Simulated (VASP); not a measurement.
Method: optB86b-vdW, VASP's PBE PAW potentials (set 64) (plane waves; VASP).

Input for VASP

POSCAR:
```
HgSe
1.0
  0.0000000000   3.0400000000   3.0400000000
  3.0400000000   0.0000000000   3.0400000000
  3.0400000000   3.0400000000   0.0000000000
Hg Se
1 1
Cart
  0.0000000000   0.0000000000   0.0000000000
  1.5200000000   1.5200000000   1.5200000000
```

File KPOINTS:
```
K-points
0
gamma
 7 7 7
0 0 0
```

**INCAR**
```
! general
SYSTEM    =  HgSe
PREC      =  Accurate
ENCUT     =  520   ! plane-wave cut-off (eV)
LREAL     =  .FALSE.
LASPH     =  .TRUE.

! electronic loop
EDIFF     =  1E-6
NELM      =  100   ! most electronic steps
ALGO      =  Normal
LMAXMIX   =  6   ! l cut-off of mixed one-centre charges

! smearing
ISMEAR    =  0   ! Gaussian
SIGMA     =  0.05   ! width (eV)

! functional
GGA       =  MK
LUSE_VDW  =  .TRUE.
AGGAC     =  0.0
PARAM1    =  0.1234
PARAM2    =  1.0

! ions
IBRION    =  2
NSW       =  60   ! most ionic steps
ISIF      =  3   ! ions, shape and volume
EDIFFG    =  -0.01

! output
LWAVE     =  .FALSE.
LCHARG    =  .FALSE.
```

POTCAR, in this order: Hg Se (PBE.64 set). Program: vasp_std.

Energy and stress use the plane-wave basis of the starting cell. Unless said otherwise, spin-orbit coupling is left out, though it shifts the bands of the heavy elements here.

Problem. What does the run give for the energy per atom (σ→0), volume per atom, band gap (on the k-mesh)?

Solution. 
```json
{
  "energy per atom (σ→0)": "0.102 eV/atom",
  "band gap (on the k-mesh)": "none (metal, semimetal or under 0.01 eV)",
  "volume_per_atom": "29.94 Å^3/atom"
}
```

**OSZICAR**
```
...
DAV:   1     0.985013326995E-01   -0.11023E+00   -0.21592E+00   540   0.183E+01    0.226E+00
DAV:   2     0.193038263615E+00    0.94537E-01   -0.23679E-01   545   0.757E+00    0.759E-01
DAV:   3     0.202398351573E+00    0.93601E-02   -0.31331E-02   535   0.178E+00    0.758E-01
DAV:   4     0.203181605432E+00    0.78325E-03   -0.24424E-03   545   0.534E-01    0.656E-02
DAV:   5     0.203279845276E+00    0.98240E-04   -0.77371E-04   550   0.422E-01    0.860E-02
DAV:   6     0.203279679763E+00   -0.16551E-06   -0.10171E-04   550   0.137E-01    0.130E-02
DAV:   7     0.203279396291E+00   -0.28347E-06   -0.94529E-07   410   0.116E-02
   3 F= 0.20327940E+00 E0= 0.20339183E+00  d E =-.385326E-01
```

The compound is HgSe in the zinc blende structure. This run relaxes it. Symmetry was kept, so distortions that lower it aren't found.
